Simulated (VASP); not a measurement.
OSZICAR of a VASP run on TlBr (CsCl type):

OSZICAR:
```
       N       E                     dE             d eps       ncg     rms          rms(c)
DAV:   1     0.539929104332E+02    0.53993E+02   -0.69112E+03  2996   0.340E+02
DAV:   2    -0.685097156694E+02   -0.12250E+03   -0.11477E+03  3538   0.130E+02
DAV:   3    -0.736278346702E+02   -0.51181E+01   -0.50765E+01  3640   0.232E+01
DAV:   4    -0.736557976966E+02   -0.27963E-01   -0.27956E-01  3422   0.183E+00
DAV:   5    -0.736561957456E+02   -0.39805E-03   -0.39803E-03  3574   0.208E-01    0.245E+00
DAV:   6    -0.685968851106E+02    0.50593E+01   -0.97574E-01  3174   0.463E+00    0.303E+00
DAV:   7    -0.683147959504E+02    0.28209E+00   -0.23542E-01  3056   0.183E+00    0.148E+00
DAV:   8    -0.682618970680E+02    0.52899E-01   -0.25574E-01  3014   0.166E+00    0.511E-01
DAV:   9    -0.683652990428E+02   -0.10340E+00   -0.79194E-02  2988   0.940E-01    0.354E-01
DAV:  10    -0.683640763958E+02    0.12226E-02   -0.26910E-02  3172   0.556E-01    0.213E-01
DAV:  11    -0.683740335072E+02   -0.99571E-02   -0.19061E-02  3062   0.537E-01    0.131E-01
DAV:  12    -0.683726411698E+02    0.13923E-02   -0.46633E-04  3718   0.796E-02    0.129E-01
DAV:  13    -0.683720778063E+02    0.56336E-03   -0.17151E-05  3384   0.163E-02    0.116E-01
DAV:  14    -0.683801866619E+02   -0.81089E-02   -0.31083E-03  3028   0.201E-01    0.135E-01
DAV:  15    -0.683804602823E+02   -0.27362E-03   -0.38675E-04  3284   0.774E-02    0.119E-01
DAV:  16    -0.683804993019E+02   -0.39020E-04   -0.18045E-05  3518   0.156E-02    0.842E-02
DAV:  17    -0.683805122553E+02   -0.12953E-04   -0.88174E-06  3292   0.983E-03    0.509E-02
DAV:  18    -0.683805086465E+02    0.36088E-05   -0.10830E-05  3178   0.116E-02    0.199E-02
DAV:  19    -0.683805100838E+02   -0.14373E-05   -0.34061E-06  3282   0.555E-03    0.452E-03
DAV:  20    -0.683805144504E+02   -0.43666E-05   -0.73357E-07  3086   0.375E-03    0.388E-03
DAV:  21    -0.683805163292E+02   -0.18788E-05   -0.73092E-07  3174   0.363E-03    0.744E-04
DAV:  22    -0.683805163757E+02   -0.46474E-07   -0.46109E-08  3422   0.666E-04
   1 F= -.68380516E+02 E0= -.68380516E+02  d E =-.248193E-33
 imaginary and real dielectric function
```

Question: Which electronic solver shows in the log?

Answer: It is blocked Davidson (ALGO = Normal, or the opening steps of other solvers). The INCAR had ALGO = Normal.

Question: Can the final energy be trusted as converged?

Answer: The run converged. It stopped with EDIFF = 1E-7, NELM = 100 (r2SCAN meta-GGA, plane waves, VASP's PBE PAW potentials (set 64)). The dielectric response may not be converged in the k-mesh (9×9×9, Γ-centred), which the energy's convergence doesn't test.

The compound is TlBr in the CsCl type structure. It was relaxed first.
